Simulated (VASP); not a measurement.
# Ac2O3 (P-3m1) in VASP: a series of runs

The runs below take Ac2O3 through single point, relaxation of shape and atoms at fixed volume, with PBEsol.

Everything below comes from runs of VASP 6.6.1. Logs are shortened: lines on timing, memory, paths and dates and some standing lists are left out, and cuts for length are marked.

### 1 The structure

The structure is trigonal, space group P-3m1 (No. 164). Conventional cell: a = 4.068 Å, b = 4.068 Å, c = 6.244 Å, α = 90.00°, β = 90.00°, γ = 120.00°. Ac (site symmetry 3m) has 7 O at 2.45 to 2.80 Å as nearest neighbours. O (site symmetry -3m) has 6 Ac at 2.80 Å as nearest neighbours. O (site symmetry 3m) is surrounded by 4 Ac at 2.45 to 2.50 Å.

The cell was built by a generator and needn't be a form met in nature.

### 2 Single point, PBEsol

Input file INCAR:

```
  PREC = Accurate
  ENCUT = 520
  EDIFF = 1E-7
  ISMEAR = 0
  SIGMA = 0.05
  LREAL = False
  LASPH = True
  NELM = 100
  ALGO = Normal
  ISIF = 2
  LWAVE = False
  LCHARG = True
  GGA = PS
  LELF = True
  LVHAR = True
  NBANDS = 28
```

Input file KPOINTS:

```
Automatic mesh
0
Gamma
  6 6 4
```

Input file POSCAR:

```
Ac2O3
1.0
    4.0677111856     -0.0000000001      0.0000000000
   -2.0338555927      3.5227412220      0.0000000000
    0.0000000000      0.0000000000      6.2441635755
Ac O
2 3
Direct
    0.3333333333      0.6666666667      0.2447038185
    0.6666666667      0.3333333333      0.7552961815
    0.0000000000      0.0000000000      0.0000000000
    0.3333333333      0.6666666667      0.6443537718
    0.6666666667      0.3333333333      0.3556462282
```

Potentials or basis: VASP PAW PBE potentials, release 64 (Ac, O).

On the command line:

```bash
> cat potpaw_PBE.64/Ac/POTCAR potpaw_PBE.64/O/POTCAR > POTCAR
> mpirun -np 1 vasp_std > vasp.out
```

OUTCAR:

```text
PREC = Accurate
   ENCUT = 520
   EDIFF = 1E-7
   ISMEAR = 0
   LREAL = False
   LASPH = True
   NELM = 100
   ISIF = 2
   GGA = PS

 ion  position               nearest neighbor table
   1  0.333  0.667  0.245-   5 2.45   5 2.45   5 2.45   4 2.50   3 2.80   3 2.80   3 2.80
   2  0.667  0.333  0.755-   4 2.45   4 2.45   4 2.45   5 2.50   3 2.80   3 2.80   3 2.80
   3  0.000  0.000  0.000-   1 2.80   2 2.80   1 2.80   2 2.80   2 2.80   1 2.80
   4  0.333  0.667  0.644-   2 2.45   2 2.45   2 2.45   1 2.50
   5  0.667  0.333  0.356-   1 2.45   1 2.45   1 2.45   2 2.50

  LATTYP: Found a hexagonal cell.
 ALAT       =     4.0677111856
 C/A-ratio  =     1.5350557821

  Lattice vectors:

 A1 = (   4.0677111856,  -0.0000000001,   0.0000000000)
 A2 = (  -2.0338555927,   3.5227412220,   0.0000000000)
 A3 = (   0.0000000000,   0.0000000000,   6.2441635755)

Analysis of symmetry for initial positions (statically):
=====================================================================
 Subroutine PRICEL returns:
 Original cell was already a primitive cell.

 Routine SETGRP: Setting up the symmetry group for a
 hexagonal supercell.

 Subroutine GETGRP returns: Found 12 space group operations
 (whereof 12 operations were pure point group operations)
 out of a pool of 24 trial point group operations.

The static configuration has the point symmetry D_3d.

Analysis of symmetry for dynamics (positions and initial velocities):
=====================================================================
 Subroutine PRICEL returns:
 Original cell was already a primitive cell.

 Routine SETGRP: Setting up the symmetry group for a
 hexagonal supercell.

 Subroutine GETGRP returns: Found 12 space group operations
 (whereof 12 operations were pure point group operations)
 out of a pool of 24 trial point group operations.

The dynamic configuration has the point symmetry D_3d.

 Subroutine INISYM returns: Found 12 space group operations
 (whereof 12 operations are pure point group operations),
 and found     1 'primitive' translations

----------------------------------------------------------------------------------------

                                     Primitive cell

  volume of cell :      89.4757

  direct lattice vectors                    reciprocal lattice vectors
     4.067711186 -0.000000000  0.000000000     0.245838496  0.141934922  0.000000000
    -2.033855593  3.522741222  0.000000000     0.000000000  0.283869844  0.000000000
     0.000000000  0.000000000  6.244163576     0.000000000  0.000000000  0.160149552

  length of vectors
     4.067711186  4.067711186  6.244163576     0.283869844  0.283869844  0.160149552

  position of ions in fractional coordinates (direct lattice)
     0.333333333  0.666666667  0.244703818
     0.666666667  0.333333333  0.755296182
     0.000000000  0.000000000  0.000000000
     0.333333333  0.666666667  0.644353772
     0.666666667  0.333333333  0.355646228

  ion indices of the primitive-cell ions
   primitive index   ion index
                 1           1
                 2           2
                 3           3
                 4           4
                 5           5

----------------------------------------------------------------------------------------

 KPOINTS: Automatic mesh

Automatic generation of k-mesh.
 Grid dimensions read from file:
 generate k-points for:    6    6    4

 Generating k-lattice:

  Cartesian coordinates                     Fractional coordinates (reciprocal lattice)
     0.040973083  0.023655820  0.000000000     0.166666667  0.000000000  0.000000000
     0.000000000  0.047311641  0.000000000     0.000000000  0.166666667  0.000000000
     0.000000000  0.000000000  0.040037388     0.000000000  0.000000000  0.250000000

  Length of vectors
     0.047311641  0.047311641  0.040037388

  Shift w.r.t. Gamma in fractional coordinates (k-lattice)
     0.000000000  0.000000000  0.000000000

 Subroutine IBZKPT returns following result:
 ===========================================

 Found     24 irreducible k-points:

 Following reciprocal coordinates:
            Coordinates               Weight
  0.000000  0.000000  0.000000      1.000000
  0.166667 -0.000000  0.000000      6.000000
  0.333333 -0.000000  0.000000      6.000000
  0.500000 -0.000000  0.000000      3.000000
  0.166667  0.166667  0.000000      6.000000
  0.333333  0.166667  0.000000     12.000000
[... 16 lines left out ...]
  0.333333  0.166667  0.500000     12.000000
  0.333333  0.333333  0.500000      2.000000
   k-points           NKPTS =     24   k-points in BZ     NKDIM =     24   number of bands    NBANDS=     28
   number of dos      NEDOS =    301   number of ions     NIONS =      5
   total plane-waves  NPLWV =  43200
   dimension x,y,z NGX =    30 NGY =   30 NGZ =   48
   dimension x,y,z NGXF=    60 NGYF=   60 NGZF=   96
   ions per type =               2   3
   NGX,Y,Z   is equivalent  to a cutoff of  12.26, 12.26, 12.78 a.u.
   NGXF,Y,Z  is equivalent  to a cutoff of  24.52, 24.52, 25.56 a.u.
 SYSTEM =  unknown system
   PREC   = accura    normal or accurate (medium, high low for compatibility)
   ISTART =      0    job   : 0-new  1-cont  2-samecut
   ICHARG =      2    charge: 1-file 2-atom 10-const
   ISPIN  =      1    spin polarized calculation?
   LNONCOLLINEAR =      F non collinear calculations
   LSORBIT =      F    spin-orbit coupling
   LASPH  =      T    aspherical Exc in radial PAW
   ENCUT  =  520.0 eV  38.22 Ry    6.18 a.u.   7.56  7.56 11.61*2*pi/ulx,y,z
   NELM   =    100;   NELMIN=  2; NELMDL= -5     # of ELM steps
   EDIFF  = 0.1E-06   stopping-criterion for ELM
   LREAL  =      F    real-space projection
   EDIFFG = 0.1E-05   stopping-criterion for IOM
   NSW    =      0    number of steps for IOM
   IBRION =     -1    ionic relax: 0-MD 1-quasi-New 2-CG
   NFREE  =      0    steps in history (QN), initial steepest desc. (CG)
   ISIF   =      2    stress and relaxation
   ISYM   =      2    0-nonsym 1-usesym 2-fastsym
   POTIM  = 0.5000    time-step for ionic-motion
   TEBEG  =    0.0;   TEEND  =   0.0 temperature during run
   PSTRESS=    0.0 pullay stress
   NELECT =      40.0000    total number of electrons
   NUPDOWN=      -1.0000    fix difference up-down
   EMIN   =  10.00;   EMAX   =-10.00  energy-range for DOS
   EFERMI =   0.00;   METHOD = LEGACY
   ISMEAR =     0;   SIGMA  =   0.05  broadening in eV -4-tet -1-fermi 0-gaus
   EFERMI_NEDOS =   21; number of points for ismear=-14 and -15
   IALGO  =     38    algorithm
   IMIX   =      4    mixing-type and parameters
     AMIX     =   0.40;   BMIX     =  1.00
     AMIX_MAG =   1.60;   BMIX_MAG =  1.00
  volume/ion in A,a.u.               =      17.90       120.76
  Fermi-wavevector in a.u.,A,eV,Ry     =   1.251776  2.365513 21.319540  1.566942
  Thomas-Fermi vector in A             =   2.385707
   LORBIT       =      0    0 simple, 1 ext, 2 COOP (PROOUT), +10 PAW based schemes
   GGA     = PS    functional components
   LHFCALC =     F    Hartree Fock is set to
   AEXX    =    0.0000 exact exchange contribution
   IVDW    =     0    specifies the selected vdW correction
   LEPSILON=     F    determine dielectric tensor
   LRPA    =     F    only Hartree local field effects (RPA)
 non-spin polarized calculation
 Gauss-broadening in eV      SIGMA  =   0.05
  energy-cutoff  :      520.00
  volume of cell :       89.48
 maximum number of plane-waves:      2436
   NGX = 15   NGY = 15   NGZ = 23

 number of electron      40.0000018 magnetization

 Free energy of the ion-electron system (eV)
  ---------------------------------------------------
  ext. energy  EPLUGINS =         0.00000000
  ---------------------------------------------------
  free energy    TOTEN  =       -41.49701282 eV

  energy without entropy =      -41.49701282  energy(sigma->0) =      -41.49701282

 E-fermi :   5.0012     XC(G=0): -10.7835

 val. band max:        4.7200731989   @ k =   0.3333   0.3333   0.0000
 cond. band min:       8.2480942869   @ k =   0.0000   0.0000   0.0000
 fundamental gap:      3.5280210879
 Fermi energy:         5.0011801593

 k-point     1 :       0.0000    0.0000    0.0000
  band No.  band energies     occupation
      1     -27.2927      2.00000
      2     -27.1208      2.00000
      3     -11.9075      2.00000
      4     -10.9752      2.00000
      5     -10.5054      2.00000
      6      -6.9904      2.00000
[... 20 lines left out ...]
     27      13.0355      0.00000
     28      13.0403      0.00000

 k-point     2 :       0.1667   -0.0000    0.0000
  band No.  band energies     occupation
      1     -27.2630      2.00000
      2     -27.1112      2.00000
      3     -11.9329      2.00000
      4     -11.2589      2.00000
      5     -10.6332      2.00000
      6      -7.1258      2.00000
[... 20 lines left out ...]
     27      12.8122      0.00000
     28      12.9572      0.00000

 k-point     3 :       0.3333   -0.0000    0.0000
  band No.  band energies     occupation
      1     -27.1970      2.00000
      2     -27.0978      2.00000
      3     -12.0719      2.00000
      4     -11.7862      2.00000
      5     -10.6353      2.00000
      6      -7.5023      2.00000
[... 20 lines left out ...]
     27      12.7676      0.00000
     28      12.9555      0.00000

 k-point     4 :       0.5000   -0.0000    0.0000
  band No.  band energies     occupation
      1     -27.1552      2.00000
      2     -27.0994      2.00000
      3     -12.1346      2.00000
      4     -12.0688      2.00000
      5     -10.5339      2.00000
      6      -7.7937      2.00000
[... 578 lines left out ...]
     27      12.5738      0.00000
     28      12.7845      0.00000

 k-point    23 :       0.3333    0.1667    0.5000
  band No.  band energies     occupation
      1     -27.1283      2.00000
      2     -27.1260      2.00000
      3     -12.2356      2.00000
      4     -12.0353      2.00000
      5     -10.5800      2.00000
      6      -7.4711      2.00000
[... 20 lines left out ...]
     27      12.6867      0.00000
     28      12.9350      0.00000

 k-point    24 :       0.3333    0.3333    0.5000
  band No.  band energies     occupation
      1     -27.1170      2.00000
      2     -27.1170      2.00000
      3     -12.1733      2.00000
      4     -12.1733      2.00000
      5     -10.7332      2.00000
      6      -7.7067      2.00000
[... 20 lines left out ...]
     27      13.0414      0.00000
     28      13.0415      0.00000

------------------------ aborting loop because EDIFF is reached ----------------------------------------

  FORCE on cell =-STRESS in cart. coord.  units (eV):
  Direction    XX          YY          ZZ          XY          YZ          ZX
  --------------------------------------------------------------------------------------
  -------------------------------------------------------------------------------------
  Total       -0.2977710     -0.2977710     -0.2835289     -0.0000000      0.0000000     -0.0000000
  in kB       -5.3319716     -5.3319716     -5.0769494     -0.0000000      0.0000000     -0.0000000
  external PRESSURE =      -5.2469642 kB  Pullay stress =       0.0000000 kB

 VOLUME and BASIS-vectors are now :
 -----------------------------------------------------------------------------
  energy-cutoff  :      520.00
  volume of cell :       89.48
      direct lattice vectors                 reciprocal lattice vectors
     4.067711186 -0.000000000  0.000000000     0.245838496  0.141934922  0.000000000
    -2.033855593  3.522741222  0.000000000     0.000000000  0.283869844  0.000000000
     0.000000000  0.000000000  6.244163576     0.000000000  0.000000000  0.160149552

 POSITION                                       TOTAL-FORCE (eV/Angst)
 -----------------------------------------------------------------------------------
     -0.00000      2.34849      1.52797        -0.000000      0.000000     -0.002011
      2.03386      1.17425      4.71619         0.000000     -0.000000      0.002011
      0.00000      0.00000      0.00000        -0.000000      0.000000      0.000000
     -0.00000      2.34849      4.02345         0.000000     -0.000000      0.005960
      2.03386      1.17425      2.22071        -0.000000      0.000000     -0.005960
 -----------------------------------------------------------------------------------
    total drift:                               -0.000000      0.000000      0.000000

  FREE ENERGIE OF THE ION-ELECTRON SYSTEM (eV)
  ---------------------------------------------------
  free  energy   TOTEN  =       -41.4970128170 eV

  energy  without entropy=      -41.4970128170  energy(sigma->0) =      -41.49701282
```

It took 53 s on 1 thread of AMD EPYC 9R14 (Zen 4), shared host; peak memory 0.2 GiB.

What came out:

| Item | Value |
| --- | --- |
| Free energy | -41.4970 eV |
| Pressure | -0.5 GPa |
| Largest force | 0.006 eV/Å |
| Band gap on the k mesh | 3.53 eV, indirect (least direct gap 3.81 eV) |

Forces in eV/Å, atoms in the order of the input:
```
Ac   0.000  0.000 -0.002
Ac   0.000  0.000  0.002
O    0.000  0.000  0.000
O    0.000  0.000  0.006
O    0.000  0.000 -0.006
```

Levels at points of the mesh, in eV from the valence-band top:
```csv
k point,band 18,band 19,band 20,band 21,band 22,band 23
"(0.00, 0.00, 0.00)",-0.51,-0.51,-0.28,3.53,5.00,5.00
"(0.50, 0.00, 0.00)",-0.57,-0.33,-0.30,3.79,5.54,5.70
"(0.00, 0.00, 0.50)",-1.05,-0.37,-0.37,4.97,5.37,5.37
"(0.50, 0.00, 0.50)",-0.66,-0.31,0.00,4.83,4.87,6.84
```

Caveat: the PAW data sets were made with another functional, which shifts forces and pressure a little; spin-orbit coupling is left out, which moves the levels of the heavy elements. A hybrid or GW would open this gap; PBEsol tends to underestimate it.

(Part 1 of 2 ends here.)
